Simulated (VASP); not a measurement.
# KBa3 (Fm-3m) in VASP: relaxation of cell and atoms with r2SCAN

Aim: the relaxation of cell and atoms of KBa3 with r2SCAN.

Program: VASP 6.6.1. These are calculated values, not measurements. Logs are shortened: lines on timing, memory, paths and dates and some standing lists are left out, and cuts for length are marked.

### Step 1. The cell of the first run

The structure is cubic, space group Fm-3m (No. 225). Conventional cell: a = 10.388 Å, b = 10.388 Å, c = 10.388 Å, α = 90.00°, β = 90.00°, γ = 90.00°. K (site symmetry m-3m) has 14 Ba at 4.50 to 5.19 Å within 5.9 Å. Ba (site symmetry m-3m) has 8 Ba at 4.50 Å and 6 K at 5.19 Å within 5.9 Å. Within 5.9 Å of Ba (site symmetry -43m) lie 4 K at 4.50 Å and 10 Ba at 4.50 to 5.19 Å.

### Step 2. Relaxation of cell and atoms, r2SCAN

The input, POSCAR:

```
KBa3
1.0
    0.0000000000      5.1937760011      5.1937760011
    5.1937760011      0.0000000000      5.1937760011
    5.1937760011      5.1937760011      0.0000000000
K Ba
1 3
Direct
    0.0000000000      0.0000000000      0.0000000000
    0.5000000000      0.5000000000      0.5000000000
    0.2500000000      0.2500000000      0.2500000000
    0.7500000000      0.7500000000      0.7500000000
```

The input, INCAR.step1:

```
PREC = Accurate
ENCUT = 600
ISMEAR = 1
SIGMA = 0.1
LREAL = F
LASPH = T
NELM = 60
GGA = PE
ALGO = Normal
EDIFF = 1E-4
LWAVE = T
LCHARG = F
```

The input, INCAR.step2:

```
PREC = Accurate
ENCUT = 600
EDIFF = 1E-6
ISMEAR = 1
SIGMA = 0.1
LREAL = F
LASPH = T
NELM = 60
ALGO = Normal
ISIF = 3
LWAVE = F
LCHARG = F
METAGGA = R2SCAN
LMIXTAU = T
IBRION = 2
NSW = 80
EDIFFG = -0.03
ISTART = 1
```

The input, KPOINTS:

```
regular mesh
0
Gamma
  4 4 4
```

Potentials or basis: VASP PAW PBE potentials, release 64 (K_sv, Ba_sv).

Started as:

```bash
cat potpaw_PBE.64/K_sv/POTCAR potpaw_PBE.64/Ba_sv/POTCAR > POTCAR
cp INCAR.step1 INCAR
mpirun -np 1 vasp_std > vasp.out
cp INCAR.step2 INCAR
mpirun -np 1 vasp_std > vasp.out
```

OUTCAR:

```text
PREC = Accurate
   ENCUT = 600
   EDIFF = 1E-6
   ISMEAR = 1
   LREAL = F
   LASPH = T
   NELM = 60
   ISIF = 3
   METAGGA = R2SCAN
   IBRION = 2
   NSW = 80
   EDIFFG = -0.03
   ISTART = 1

 ion  position               nearest neighbor table
   1  0.000  0.000  0.000-
   2  0.500  0.500  0.500-   3 4.50   3 4.50   3 4.50   3 4.50   4 4.50   4 4.50   4 4.50   4 4.50

   3  0.250  0.250  0.250-   2 4.50   2 4.50   2 4.50   2 4.50
   4  0.750  0.750  0.750-   2 4.50   2 4.50   2 4.50   2 4.50

  LATTYP: Found a face centered cubic cell.
 ALAT       =    10.3875520022

  Lattice vectors:

 A1 = (   0.0000000000,   5.1937760011,   5.1937760011)
 A2 = (   5.1937760011,   0.0000000000,   5.1937760011)
 A3 = (   5.1937760011,   5.1937760011,   0.0000000000)

Analysis of symmetry for initial positions (statically):
=====================================================================
 Subroutine PRICEL returns:
 Original cell was already a primitive cell.

 Routine SETGRP: Setting up the symmetry group for a
 face centered cubic supercell.

 Subroutine GETGRP returns: Found 48 space group operations
 (whereof 48 operations were pure point group operations)
 out of a pool of 48 trial point group operations.

The static configuration has the point symmetry O_h .

Analysis of symmetry for dynamics (positions and initial velocities):
=====================================================================
 Subroutine PRICEL returns:
 Original cell was already a primitive cell.

 Routine SETGRP: Setting up the symmetry group for a
 face centered cubic supercell.

 Subroutine GETGRP returns: Found 48 space group operations
 (whereof 48 operations were pure point group operations)
 out of a pool of 48 trial point group operations.

The dynamic configuration has the point symmetry O_h .

 Subroutine INISYM returns: Found 48 space group operations
 (whereof 48 operations are pure point group operations),
 and found     1 'primitive' translations

----------------------------------------------------------------------------------------

                                     Primitive cell

  volume of cell :     280.2074

  direct lattice vectors                    reciprocal lattice vectors
     0.000000000  5.193776001  5.193776001    -0.096269073  0.096269073  0.096269073
     5.193776001  0.000000000  5.193776001     0.096269073 -0.096269073  0.096269073
     5.193776001  5.193776001  0.000000000     0.096269073  0.096269073 -0.096269073

  length of vectors
     7.345108461  7.345108461  7.345108461     0.166742925  0.166742925  0.166742925

  position of ions in fractional coordinates (direct lattice)
     0.000000000  0.000000000  0.000000000
     0.500000000  0.500000000  0.500000000
     0.250000000  0.250000000  0.250000000
     0.750000000  0.750000000  0.750000000

  ion indices of the primitive-cell ions
   primitive index   ion index
                 1           1
                 2           2
                 3           3
                 4           4

----------------------------------------------------------------------------------------

 KPOINTS: regular mesh

Automatic generation of k-mesh.
 Grid dimensions read from file:
 generate k-points for:    4    4    4

 Generating k-lattice:

  Cartesian coordinates                     Fractional coordinates (reciprocal lattice)
    -0.024067268  0.024067268  0.024067268     0.250000000  0.000000000  0.000000000
     0.024067268 -0.024067268  0.024067268     0.000000000  0.250000000  0.000000000
     0.024067268  0.024067268 -0.024067268     0.000000000  0.000000000  0.250000000

  Length of vectors
     0.041685731  0.041685731  0.041685731

  Shift w.r.t. Gamma in fractional coordinates (k-lattice)
     0.000000000  0.000000000  0.000000000

 Subroutine IBZKPT returns following result:
 ===========================================

 Found      8 irreducible k-points:

 Following reciprocal coordinates:
            Coordinates               Weight
  0.000000  0.000000  0.000000      1.000000
  0.250000  0.000000  0.000000      8.000000
  0.500000  0.000000  0.000000      4.000000
  0.250000  0.250000  0.000000      6.000000
  0.500000  0.250000  0.000000     24.000000
 -0.250000  0.250000  0.000000     12.000000
  0.500000  0.500000  0.000000      3.000000
 -0.250000  0.500000  0.250000      6.000000
   k-points           NKPTS =      8   k-points in BZ     NKDIM =      8   number of bands    NBANDS=     23
   number of dos      NEDOS =    301   number of ions     NIONS =      4
   total plane-waves  NPLWV = 216000
   dimension x,y,z NGX =    60 NGY =   60 NGZ =   60
   dimension x,y,z NGXF=   120 NGYF=  120 NGZF=  120
   ions per type =               1   3
   NGX,Y,Z   is equivalent  to a cutoff of  13.58, 13.58, 13.58 a.u.
   NGXF,Y,Z  is equivalent  to a cutoff of  27.16, 27.16, 27.16 a.u.
 SYSTEM =  unknown system
   PREC   = accura    normal or accurate (medium, high low for compatibility)
   ISTART =      1    job   : 0-new  1-cont  2-samecut
   ICHARG =      0    charge: 1-file 2-atom 10-const
   ISPIN  =      1    spin polarized calculation?
   LNONCOLLINEAR =      F non collinear calculations
   LSORBIT =      F    spin-orbit coupling
   LASPH  =      T    aspherical Exc in radial PAW
   ENCUT  =  600.0 eV  44.10 Ry    6.64 a.u.  14.67 14.67 14.67*2*pi/ulx,y,z
   NELM   =     60;   NELMIN=  2; NELMDL=  0     # of ELM steps
   EDIFF  = 0.1E-05   stopping-criterion for ELM
   LREAL  =      F    real-space projection
   EDIFFG = -.3E-01   stopping-criterion for IOM
   NSW    =     80    number of steps for IOM
   IBRION =      2    ionic relax: 0-MD 1-quasi-New 2-CG
   NFREE  =      1    steps in history (QN), initial steepest desc. (CG)
   ISIF   =      3    stress and relaxation
   ISYM   =      2    0-nonsym 1-usesym 2-fastsym
   POTIM  = 0.5000    time-step for ionic-motion
   TEBEG  =    0.0;   TEEND  =   0.0 temperature during run
   PSTRESS=    0.0 pullay stress
   NELECT =      39.0000    total number of electrons
   NUPDOWN=      -1.0000    fix difference up-down
   EMIN   =  10.00;   EMAX   =-10.00  energy-range for DOS
   EFERMI =   0.00;   METHOD = LEGACY
   ISMEAR =     1;   SIGMA  =   0.10  broadening in eV -4-tet -1-fermi 0-gaus
   EFERMI_NEDOS =   21; number of points for ismear=-14 and -15
   IALGO  =     38    algorithm
   IMIX   =      4    mixing-type and parameters
     AMIX     =   0.40;   BMIX     =  1.00
     AMIX_MAG =   1.60;   BMIX_MAG =  1.00
  volume/ion in A,a.u.               =      70.05       472.73
  Fermi-wavevector in a.u.,A,eV,Ry     =   0.848405  1.603253  9.793349  0.719791
  Thomas-Fermi vector in A             =   1.964063
   LORBIT       =      0    0 simple, 1 ext, 2 COOP (PROOUT), +10 PAW based schemes
   METAGGA = R2SCAN    functional components
   LHFCALC =     F    Hartree Fock is set to
   AEXX    =    0.0000 exact exchange contribution
   IVDW    =     0    specifies the selected vdW correction
   LEPSILON=     F    determine dielectric tensor
   LRPA    =     F    only Hartree local field effects (RPA)
 conjugate gradient relaxation of ions
 non-spin polarized calculation
 Methfessel and Paxton  Order N= 1 SIGMA  =   0.10
  energy-cutoff  :      600.00
  volume of cell :      280.21
 maximum number of plane-waves:      9405
 NGX is ok and might be reduce to    60
   NGX = 29   NGY = 29   NGZ = 29

 number of electron      38.9999999 magnetization

 Free energy of the ion-electron system (eV)
  ---------------------------------------------------
  ext. energy  EPLUGINS =         0.00000000
  ---------------------------------------------------
  free energy    TOTEN  =       -84.82614414 eV

  energy without entropy =      -84.81747896  energy(sigma->0) =      -84.82325575

 E-fermi :   1.0127     XC(G=0):  -7.1594

 val. band max:        1.0027403591   @ k =   0.2500   0.0000   0.0000
 cond. band min:       1.0194840725   @ k =   0.2500   0.2500   0.0000
 fundamental gap:      0.0167437134
 Fermi energy:         1.0127465881

 k-point     1 :       0.0000    0.0000    0.0000
  band No.  band energies     occupation
      1     -31.7298      2.00000
      2     -29.3311      2.00000
      3     -29.3215      2.00000
      4     -29.2449      2.00000
      5     -14.4589      2.00000
      6     -14.4589      2.00000
[... 15 lines left out ...]
     22       1.3896     -0.00000
     23       1.7951     -0.00000

 k-point     2 :       0.2500    0.0000    0.0000
  band No.  band energies     occupation
      1     -31.7298      2.00000
      2     -29.3289      2.00000
      3     -29.3223      2.00000
      4     -29.2463      2.00000
      5     -14.4601      2.00000
      6     -14.4601      2.00000
[... 15 lines left out ...]
     22       1.5379     -0.00000
     23       1.5379     -0.00000

 k-point     3 :       0.5000    0.0000    0.0000
  band No.  band energies     occupation
      1     -31.7298      2.00000
      2     -29.3254      2.00000
      3     -29.3243      2.00000
      4     -29.2478      2.00000
      5     -14.4612      2.00000
      6     -14.4612      2.00000
[... 15 lines left out ...]
     22       1.6638     -0.00000
     23       1.6645     -0.00000

 k-point     4 :       0.2500    0.2500    0.0000
  band No.  band energies     occupation
      1     -31.7298      2.00000
      2     -29.3283      2.00000
      3     -29.3224      2.00000
      4     -29.2468      2.00000
      5     -14.4623      2.00000
      6     -14.4623      2.00000
[... 15 lines left out ...]
     22       1.6009     -0.00000
     23       1.6009     -0.00000

 k-point     5 :       0.5000    0.2500    0.0000
  band No.  band energies     occupation
      1     -31.7298      2.00000
      2     -29.3255      2.00000
      3     -29.3237      2.00000
      4     -29.2483      2.00000
      5     -14.4638      2.00000
      6     -14.4626      2.00000
[... 15 lines left out ...]
     22       1.7059     -0.00000
     23       1.8572     -0.00000

 k-point     6 :      -0.2500    0.2500    0.0000
  band No.  band energies     occupation
      1     -31.7298      2.00000
      2     -29.3263      2.00000
      3     -29.3234      2.00000
      4     -29.2478      2.00000
      5     -14.4616      2.00000
      6     -14.4613      2.00000
[... 15 lines left out ...]
     22       1.6518     -0.00000
     23       1.7713     -0.00000

 k-point     7 :       0.5000    0.5000    0.0000
  band No.  band energies     occupation
      1     -31.7298      2.00000
      2     -29.3253      2.00000
      3     -29.3234      2.00000
      4     -29.2488      2.00000
      5     -14.4665      2.00000
      6     -14.4664      2.00000
[... 15 lines left out ...]
     22       1.8509     -0.00000
     23       1.8510     -0.00000

 k-point     8 :      -0.2500    0.5000    0.2500
  band No.  band energies     occupation
      1     -31.7298      2.00000
      2     -29.3243      2.00000
      3     -29.3243      2.00000
      4     -29.2488      2.00000
      5     -14.4643      2.00000
      6     -14.4608      2.00000
[... 15 lines left out ...]
     22       1.7211     -0.00000
     23       1.7211     -0.00000

------------------------ aborting loop because EDIFF is reached ----------------------------------------

  FORCE on cell =-STRESS in cart. coord.  units (eV):
  Direction    XX          YY          ZZ          XY          YZ          ZX
  --------------------------------------------------------------------------------------
  -------------------------------------------------------------------------------------
  Total       -0.0189842     -0.0189842     -0.0189842     -0.0000000      0.0000000     -0.0000000
  in kB       -0.1085481     -0.1085481     -0.1085481     -0.0000000      0.0000000     -0.0000000
  external PRESSURE =      -0.1085481 kB  Pullay stress =       0.0000000 kB

 VOLUME and BASIS-vectors are now :
 -----------------------------------------------------------------------------
  energy-cutoff  :      600.00
  volume of cell :      280.21
      direct lattice vectors                 reciprocal lattice vectors
     0.000000000  5.193776001  5.193776001    -0.096269073  0.096269073  0.096269073
     5.193776001  0.000000000  5.193776001     0.096269073 -0.096269073  0.096269073
     5.193776001  5.193776001  0.000000000     0.096269073  0.096269073 -0.096269073

 POSITION                                       TOTAL-FORCE (eV/Angst)
 -----------------------------------------------------------------------------------
      0.00000      0.00000      0.00000        -0.000000     -0.000000     -0.000000
      5.19378      5.19378      5.19378        -0.000000     -0.000000     -0.000000
      2.59689      2.59689      2.59689        -0.000000     -0.000000     -0.000000
      7.79066      7.79066      7.79066         0.000000      0.000000      0.000000
 -----------------------------------------------------------------------------------
    total drift:                                0.000000      0.000000     -0.000000

  FREE ENERGIE OF THE ION-ELECTRON SYSTEM (eV)
  ---------------------------------------------------
  free  energy   TOTEN  =       -84.8261441400 eV

  energy  without entropy=      -84.8174789552  energy(sigma->0) =      -84.82325575

 reached required accuracy - stopping structural energy minimisation
```

Run time: 4.1 min. Hardware: 1 thread of Intel Xeon Platinum 8488C (Sapphire Rapids), shared host; peak memory 0.56 GiB.

What came out:

```yaml
Free_energy: -84.8261 eV
Pressure_after_relaxing: 0.0 GPa
Band_gap_on_the_k_mesh: zero (an odd number of electrons rules out a gap without spin polarisation)
```

Final structure:
```
CELL_PARAMETERS angstrom
0.00000 5.19378 5.19378
5.19378 0.00000 5.19378
5.19378 5.19378 0.00000
ATOMIC_POSITIONS crystal
K 0.00000 0.00000 0.00000
Ba 0.50000 0.50000 0.50000
Ba 0.25000 0.25000 0.25000
Ba 0.75000 0.75000 0.75000
```

Caveat: the relaxation stopped at its first step, so nothing moved; the PAW data sets were made with another functional, which shifts forces and pressure a little; spin-orbit coupling is left out, which moves the levels of the heavy elements.
